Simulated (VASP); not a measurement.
Given:

```
CELL_PARAMETERS angstrom
      0.00000     2.19809     2.19809
      2.19809     0.00000     2.19809
      2.19809     2.19809     0.00000
ATOMIC_POSITIONS crystal
  Nb 0.00000 0.00000 0.00000
  C  0.50000 0.50000 0.50000
```

These are PW91 GGA, VASP's PBE PAW potentials (set 64) (plane waves; VASP) values and carry that method's errors. Run with 520 eV cut-off, 14×14×14 Γ-centred mesh, first-order Methfessel-Paxton smearing of 0.10 eV, potentials Nb_sv C.

Give the stress tensor in GPa (positive for a compressed cell).

```
21.12   0.00   0.00
 0.00  21.12   0.00
 0.00   0.00  21.12
```
The pressure is its mean diagonal, 21.12 GPa.

The compound is NbC in the rock salt structure. This cell is one point of a volume scan, at 0.94 of the reference volume. The electron count is odd and the run is not spin-polarised, which forces a metal.
